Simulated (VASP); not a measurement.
VASP runs on Ni3Pb2Se2 (space group R-3m) share one base input (LDA (Ceperley-Alder, Perdew-Zunger), plane waves, VASP's LDA PAW potentials (set 64)) and change the settings named in each case.

File POSCAR:
```
Ni3(PbSe)2
4.7620
  0.5897417052   0.3404876102   1.0000000000
 -0.5897417052   0.3404876102   1.0000000000
  0.0000000000  -0.6809750105   1.0000000000
Ni Se Pb
3 2 2
Cartesian
  0.0000000000  -0.3404875052   0.5000000000
  0.2948708526   0.1702438051   0.5000000000
 -0.2948708526   0.1702438051   0.5000000000
 -0.0000000000   0.0000000590   0.8427000000
  0.0000000000   0.0000001510   2.1573000000
  0.0000000000   0.0000001050   1.5000000000
  0.0000000000   0.0000000000   0.0000000000
```

File KPOINTS:
```
Automatic mesh
0
Gamma
3 3 3
0 0 0
```

### INCAR
```
# general
SYSTEM   =  Ni3(PbSe)2
PREC     =  Accurate
ENCUT    =  300
LREAL    =  .FALSE.
LASPH    =  .TRUE.

# electronic loop
EDIFF    =  1E-6
NELM     =  100
ALGO     =  Normal
LMAXMIX  =  4

# smearing
ISMEAR   =  0
SIGMA    =  0.1

# spin
ISPIN    =  2
MAGMOM   =  3*2.0 4*0.0

# ions
ISIF     =  2

# output
LWAVE    =  .FALSE.
LCHARG   =  .FALSE.
LORBIT   =  11
```

POTCAR, in this order: Ni Se Pb_d (LDA.64 set). Program: vasp_std.

| change | E(σ→0) (eV/atom) | pressure (GPa) | largest force (eV/Å) | moment (μB) | −TS (eV) |
|---|---|---|---|---|---|
| base run | -5.4904 | -5.47 | 0.591 | 0.00 | -0.0267 |
| GGA = PS, POTCAR Ni Se Pb_d (PBE.64 set) | -5.1386 | ___ | ___ | 0.00 | ___ |
| GGA_COMPAT = .FALSE., ISPIN removed, LNONCOLLINEAR = .TRUE., LSORBIT = .TRUE., MAGMOM = 0.0 0.0 2.0 0.0 0.0 2.0 0.0 0.0 2.0 0.0 0.0 0.0 0.0 0.0 0.0 0.0 0.0 0.0 0.0 0.0 0.0, program vasp_ncl | -5.6326 | -5.61 | 0.561 | - | -0.0325 |
| KPOINTS 1×1×1 Γ-centred mesh | -5.0881 | -7.26 | 0.216 | 4.76 | -0.0897 |
| LDAU = .TRUE., LDAUJ = 0 0 0, LDAUL = 2 -1 -1, LDAUTYPE = 2, LDAUU = 4.0 0 0 | -4.4856 | ___ | ___ | ___ | ___ |

Some entries are withheld; supply them.

- LDAU = .TRUE., LDAUJ = 0 0 0, LDAUL = 2 -1 -1, LDAUTYPE = 2, LDAUU = 4.0 0 0, pressure (GPa): -8.07
- LDAU = .TRUE., LDAUJ = 0 0 0, LDAUL = 2 -1 -1, LDAUTYPE = 2, LDAUU = 4.0 0 0, largest force (eV/Å): 1.029
- LDAU = .TRUE., LDAUJ = 0 0 0, LDAUL = 2 -1 -1, LDAUTYPE = 2, LDAUU = 4.0 0 0, moment (μB): 0.11
- LDAU = .TRUE., LDAUJ = 0 0 0, LDAUL = 2 -1 -1, LDAUTYPE = 2, LDAUU = 4.0 0 0, −TS (eV): -0.0142
- GGA = PS, POTCAR Ni Se Pb_d (PBE.64 set), pressure (GPa): -2.44
- GGA = PS, POTCAR Ni Se Pb_d (PBE.64 set), largest force (eV/Å): 0.284
- GGA = PS, POTCAR Ni Se Pb_d (PBE.64 set), −TS (eV): -0.0272

Energies of different potentials or functionals have different zeros.  Unless said otherwise, spin-orbit coupling is left out, though it shifts the bands of the heavy elements here. At 300 eV the pressure can carry a Pulay error. The moment of 4.76 μB at Γ alone is an artefact of that mesh, since it vanishes on the 3×3×3 mesh. No denser mesh was tried, so the small moment with U may also hang on the mesh.

Left out are runs that ran out of time, are held back, or changed the cell or the kind of run, fixed moments of cells without a moment, rows past the twelfth, gaps on odd meshes, pressures of charged cells and columns that move by less than the noise.

The structure comes from a measured Ni3Pb2Se2 entry of the Crystallography Open Database, whose conditions weren't checked. The cell was not relaxed at this level, forces remain on its atoms.
